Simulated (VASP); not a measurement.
# GaF (F-43m) in VASP: a series of runs, part 2 of 2

VASP 6.6.1. Earlier steps stand in the parts before.

### Step 6. Relaxation of cell and atoms, RPBE+D3

The input, INCAR:

```
SYSTEM = GaF
PREC = Accurate
ENCUT = 600
EDIFF = 1E-6
ISMEAR = -1
SIGMA = 0.05
LREAL = .FALSE.
LASPH = .TRUE.
NELM = 60
ALGO = Normal
ISIF = 3
LWAVE = .FALSE.
LCHARG = .FALSE.
GGA = RP
IVDW = 11
IBRION = 2
NSW = 40
EDIFFG = -0.005
```

The input, KPOINTS:

```
Automatic mesh
0
G
  9 9 9
  0 0 0
```

The input, POSCAR:

```
GaF
1.0
    0.0000000000      2.5769602800      2.5769602800
    2.5769602800      0.0000000000      2.5769602800
    2.5769602800      2.5769602800      0.0000000000
Ga F
1 1
Direct
    0.2500000000      0.2500000000      0.2500000000
    0.0000000000      0.0000000000      0.0000000000
```

Potentials or basis: VASP PAW PBE potentials, release 64 (Ga_d, F).

The run is started by

```
$ cat potpaw_PBE.64/Ga_d/POTCAR potpaw_PBE.64/F/POTCAR > POTCAR
$ mpirun -np 1 vasp_std > vasp.out
```

OUTCAR:

```text
SYSTEM = GaF
   PREC = Accurate
   ENCUT = 600
   EDIFF = 1E-6
   ISMEAR = -1
   LREAL = .FALSE.
   LASPH = .TRUE.
   NELM = 60
   ISIF = 3
   GGA = RP
   IVDW = 11
   IBRION = 2
   NSW = 40
   EDIFFG = -0.005
 IVDW          = 11

 ion  position               nearest neighbor table
   1  0.250  0.250  0.250-   2 2.23   2 2.23   2 2.23   2 2.23
   2  0.000  0.000  0.000-   1 2.23   1 2.23   1 2.23   1 2.23

  LATTYP: Found a face centered cubic cell.
 ALAT       =     5.1539205600

  Lattice vectors:

 A1 = (   0.0000000000,   2.5769602800,   2.5769602800)
 A2 = (   2.5769602800,   0.0000000000,   2.5769602800)
 A3 = (   2.5769602800,   2.5769602800,   0.0000000000)

Analysis of symmetry for initial positions (statically):
=====================================================================
 Subroutine PRICEL returns:
 Original cell was already a primitive cell.

 Routine SETGRP: Setting up the symmetry group for a
 face centered cubic supercell.

 Subroutine GETGRP returns: Found 24 space group operations
 (whereof 24 operations were pure point group operations)
 out of a pool of 48 trial point group operations.

The static configuration has the point symmetry T_d .

Analysis of symmetry for dynamics (positions and initial velocities):
=====================================================================
 Subroutine PRICEL returns:
 Original cell was already a primitive cell.

 Routine SETGRP: Setting up the symmetry group for a
 face centered cubic supercell.

 Subroutine GETGRP returns: Found 24 space group operations
 (whereof 24 operations were pure point group operations)
 out of a pool of 48 trial point group operations.

The dynamic configuration has the point symmetry T_d .

 Subroutine INISYM returns: Found 24 space group operations
 (whereof 24 operations are pure point group operations),
 and found     1 'primitive' translations

----------------------------------------------------------------------------------------

                                     Primitive cell

  volume of cell :      34.2258

  direct lattice vectors                    reciprocal lattice vectors
     0.000000000  2.576960280  2.576960280    -0.194027050  0.194027050  0.194027050
     2.576960280  0.000000000  2.576960280     0.194027050 -0.194027050  0.194027050
     2.576960280  2.576960280  0.000000000     0.194027050  0.194027050 -0.194027050

  length of vectors
     3.644372178  3.644372178  3.644372178     0.336064708  0.336064708  0.336064708

  position of ions in fractional coordinates (direct lattice)
     0.250000000  0.250000000  0.250000000
     0.000000000  0.000000000  0.000000000

  ion indices of the primitive-cell ions
   primitive index   ion index
                 1           1
                 2           2

----------------------------------------------------------------------------------------

 KPOINTS: Automatic mesh

Automatic generation of k-mesh.
 Grid dimensions read from file:
 generate k-points for:    9    9    9

 Generating k-lattice:

  Cartesian coordinates                     Fractional coordinates (reciprocal lattice)
    -0.021558561  0.021558561  0.021558561     0.111111111  0.000000000  0.000000000
     0.021558561 -0.021558561  0.021558561     0.000000000  0.111111111  0.000000000
     0.021558561  0.021558561 -0.021558561     0.000000000  0.000000000  0.111111111

  Length of vectors
     0.037340523  0.037340523  0.037340523

  Shift w.r.t. Gamma in fractional coordinates (k-lattice)
     0.000000000  0.000000000  0.000000000

 Subroutine IBZKPT returns following result:
 ===========================================

 Found     35 irreducible k-points:

 Following reciprocal coordinates:
            Coordinates               Weight
  0.000000  0.000000  0.000000      1.000000
  0.111111  0.000000  0.000000      8.000000
  0.222222  0.000000  0.000000      8.000000
  0.333333  0.000000  0.000000      8.000000
  0.444444  0.000000  0.000000      8.000000
  0.111111  0.111111  0.000000      6.000000
[... 16 lines left out ...]
 -0.333333  0.333333  0.000000     12.000000
  0.444444  0.444444  0.000000      6.000000
 [... further k-points ...]
   k-points           NKPTS =     35   k-points in BZ     NKDIM =     35   number of bands    NBANDS=     14
   number of dos      NEDOS =    301   number of ions     NIONS =      2
   total plane-waves  NPLWV =  27000
   dimension x,y,z NGX =    30 NGY =   30 NGZ =   30
   dimension x,y,z NGXF=    60 NGYF=   60 NGZF=   60
   ions per type =               1   1
   NGX,Y,Z   is equivalent  to a cutoff of  13.69, 13.69, 13.69 a.u.
   NGXF,Y,Z  is equivalent  to a cutoff of  27.37, 27.37, 27.37 a.u.
 SYSTEM =  GaF
   PREC   = accura    normal or accurate (medium, high low for compatibility)
   ISTART =      0    job   : 0-new  1-cont  2-samecut
   ICHARG =      2    charge: 1-file 2-atom 10-const
   ISPIN  =      1    spin polarized calculation?
   LNONCOLLINEAR =      F non collinear calculations
   LSORBIT =      F    spin-orbit coupling
   LASPH  =      T    aspherical Exc in radial PAW
   ENCUT  =  600.0 eV  44.10 Ry    6.64 a.u.   7.28  7.28  7.28*2*pi/ulx,y,z
   NELM   =     60;   NELMIN=  2; NELMDL= -5     # of ELM steps
   EDIFF  = 0.1E-05   stopping-criterion for ELM
   LREAL  =      F    real-space projection
   EDIFFG = -.5E-02   stopping-criterion for IOM
   NSW    =     40    number of steps for IOM
   IBRION =      2    ionic relax: 0-MD 1-quasi-New 2-CG
   NFREE  =      1    steps in history (QN), initial steepest desc. (CG)
   ISIF   =      3    stress and relaxation
   ISYM   =      2    0-nonsym 1-usesym 2-fastsym
   POTIM  = 0.5000    time-step for ionic-motion
   TEBEG  =    0.0;   TEEND  =   0.0 temperature during run
   PSTRESS=    0.0 pullay stress
   NELECT =      20.0000    total number of electrons
   NUPDOWN=      -1.0000    fix difference up-down
   EMIN   =  10.00;   EMAX   =-10.00  energy-range for DOS
   EFERMI =   0.00;   METHOD = LEGACY
   ISMEAR =    -1;   SIGMA  =   0.05  broadening in eV -4-tet -1-fermi 0-gaus
   EFERMI_NEDOS =   21; number of points for ismear=-14 and -15
   IALGO  =     38    algorithm
   IMIX   =      4    mixing-type and parameters
     AMIX     =   0.40;   BMIX     =  1.00
     AMIX_MAG =   1.60;   BMIX_MAG =  1.00
  volume/ion in A,a.u.               =      17.11       115.48
  Fermi-wavevector in a.u.,A,eV,Ry     =   1.368675  2.586421 25.487415  1.873272
  Thomas-Fermi vector in A             =   2.494618
   LORBIT       =      0    0 simple, 1 ext, 2 COOP (PROOUT), +10 PAW based schemes
   GGA     = RP    functional components
   LHFCALC =     F    Hartree Fock is set to
   AEXX    =    0.0000 exact exchange contribution
   IVDW    =    11    specifies the selected vdW correction
   LEPSILON=     F    determine dielectric tensor
   LRPA    =     F    only Hartree local field effects (RPA)
 conjugate gradient relaxation of ions
 non-spin polarized calculation
  energy-cutoff  :      600.00
  volume of cell :       34.23
 maximum number of plane-waves:      1158
 NGX is ok and might be reduce to    30
   NGX = 15   NGY = 15   NGZ = 15

--------------------------------------- Ionic step        1  -------------------------------------------

 number of electron      19.9999992 magnetization

 Free energy of the ion-electron system (eV)
  ---------------------------------------------------
  ext. energy  EPLUGINS =         0.00000000
  ---------------------------------------------------
  free energy    TOTEN  =        -6.46206873 eV

  energy without entropy =       -6.46206693  energy(sigma->0) =       -6.46206783

------------------------ aborting loop because EDIFF is reached ----------------------------------------

 Edisp (eV)   -0.26008

 E8    (eV) :    -0.0532
[... 191 lines left out ...]
--------------------------------------- Ionic step        6  -------------------------------------------

 number of electron      20.0000000 magnetization

 Free energy of the ion-electron system (eV)
  ---------------------------------------------------
  ext. energy  EPLUGINS =         0.00000000
  ---------------------------------------------------
  free energy    TOTEN  =        -7.06113423 eV

  energy without entropy =       -7.06113423  energy(sigma->0) =       -7.06113423

 E-fermi :   0.5529     XC(G=0):  -7.2342

 val. band max:       -0.5480142097   @ k =  -0.4444   0.4444   0.0000
 cond. band min:       2.2573965065   @ k =   0.4444   0.4444   0.0000
 fundamental gap:      2.8054107162
 Fermi energy:         0.5528675019

 k-point     1 :       0.0000    0.0000    0.0000
  band No.  band energies     occupation
      1     -21.8693      2.00000
      2     -13.8740      2.00000
      3     -13.8740      2.00000
      4     -13.8740      2.00000
      5     -13.8620      2.00000
      6     -13.8620      2.00000
      7      -4.1171      2.00000
      8      -3.2478      2.00000
      9      -3.2478      2.00000
     10      -3.2478      2.00000
     11       5.9313      0.00000
     12       5.9313      0.00000
     13       5.9313      0.00000
     14       9.3799      0.00000
[... 377 lines left out ...]
      1     -21.8297      2.00000
      2     -13.8710      2.00000
      3     -13.8558      2.00000
      4     -13.8540      2.00000
      5     -13.8540      2.00000
      6     -13.8490      2.00000
      7      -5.0135      2.00000
      8      -3.5880      2.00000
      9      -3.5880      2.00000
     10      -0.6438      2.00000
     11       2.2574      0.00000
     12       5.5550      0.00000
     13       5.5550      0.00000
     14       7.6406      0.00000

 [... further k-points ...]

------------------------ aborting loop because EDIFF is reached ----------------------------------------

 Edisp (eV)   -0.46690

 E8    (eV) :    -0.1051
[... 25 lines left out ...]
  FREE ENERGIE OF THE ION-ELECTRON SYSTEM (eV)
  ---------------------------------------------------
  free  energy   TOTEN  =        -7.5280355518 eV

  energy  without entropy=       -7.5280355518  energy(sigma->0) =       -7.52803555

 reached required accuracy - stopping structural energy minimisation
```

CONTCAR:

```text
GaF
   1.00000000000000
    -0.0000000000000000    2.9253445983414337    2.9253445983414337
     2.9253445983414337   -0.0000000000000000    2.9253445983414337
     2.9253445983414337    2.9253445983414337    0.0000000000000000
  Ga              F
     1     1
Direct
     0.2500000000000000    0.2500000000000000    0.2500000000000000
     0.0000000000000000    1.0000000000000000    1.0000000000000000

  0.00000000E+00  0.00000000E+00  0.00000000E+00
  0.00000000E+00  0.00000000E+00  0.00000000E+00
```

Run time: 1.7 min. Hardware: 1 thread of AMD EPYC 7R13 (Zen 3), shared host; peak memory 0.16 GiB.

What came out:

- Free energy: -7.5280 eV
- Relaxed volume: 25.03 Å³/atom
- Relaxed cell: a = 4.137 Å, b = 4.137 Å, c = 4.137 Å, α = 60.00°, β = 60.00°, γ = 60.00°
- Space group after relaxing (to 0.05 Å): F-43m (No. 216)
- Energy gained by relaxing: 402.9 meV/atom
- Ionic steps: 6
- Pressure after relaxing: 0.0 GPa
- Band gap on the k mesh: 2.81 eV, indirect (least direct gap 2.84 eV)
- Dispersion energy per atom: -0.233 eV

The path:
```
step  energy change (eV)  largest force (eV/Å)  pressure (GPa)  volume (Å³)
   1              0.0000                0.0000           16.65        34.23
   2             -0.6308                0.0000            5.09        43.81
   3             -0.7971                0.0000           -1.50        51.81
   4             -0.8053                0.0000            0.49        49.66
   5             -0.8058                0.0000           -0.08        50.17
   6             -0.8059                0.0000            0.02        50.07
```

Final structure:
```xyz
2
Lattice="0.0000 2.9253 2.9253 2.9253 0.0000 2.9253 2.9253 2.9253 0.0000" Properties=species:S:1:pos:R:3 pbc="T T T"
Ga    1.4627    1.4627    1.4627
F     5.8507    2.9253    2.9253
```

Caveat: the volume moved by over 15 % at a fixed basis, so the end points are rough; the PAW data sets were made with another functional, which shifts forces and pressure a little; an odd mesh through Γ misses points on the zone boundary, where band edges often lie.

### Step 7. For comparison

An earlier run on the cell as given: functional PBE; potentials or basis VASP PAW PBE potentials, release 64 (Ga_d, F); cutoff 520 eV; k mesh 9 × 9 × 9; occupations fermi-dirac, width 0.05 eV; no spin polarisation.

* Pressure: 14.5 GPa
* Band gap on the k mesh: 1.01 eV, direct

### Step 8. The runs side by side

```csv
task,level,cell,k mesh,cutoff (eV),grid for exact exchange (PRECFOCK),exchange at q = 0,mesh quality,gap on the mesh (eV),pressure (GPa),relaxed volume (Å³/atom)
single point,r2SCAN,as given,9 × 9 × 9,520,-,-,not flagged,1.15,12.4,-
relaxation of cell and atoms,B3LYP,relaxed,5 × 5 × 5,600,Fast,truncated,coarse,4.20,0.0,23.54
relaxation of cell and atoms,PBEsol+D4,relaxed,9 × 9 × 9,600,-,-,not flagged,2.03,0.1,21.36
relaxation of cell and atoms,PBEsol+rVV10,relaxed,9 × 9 × 9,600,-,-,not flagged,1.94,0.0,21.06
relaxation of cell and atoms,RPBE+D3,relaxed,9 × 9 × 9,600,-,-,not flagged,2.81,0.0,25.03
single point,PBE,as given,9 × 9 × 9,520,-,-,not flagged,1.01,14.5,-
```

Alike in all rows: potentials or basis VASP PAW PBE potentials, release 64 (Ga_d, F); no spin polarisation; smearing fermi-dirac 0.05 eV.

Caveats: some runs use coarse meshes; an odd mesh through Γ misses points on the zone boundary, where band edges often lie; the PAW data sets were made with another functional, which shifts forces and pressure a little (some runs); the volume moved by over 15 % at a fixed basis, so the end points are rough (some runs).

Total energies depend on the potentials used, so only differences within one code and one set of settings carry meaning.
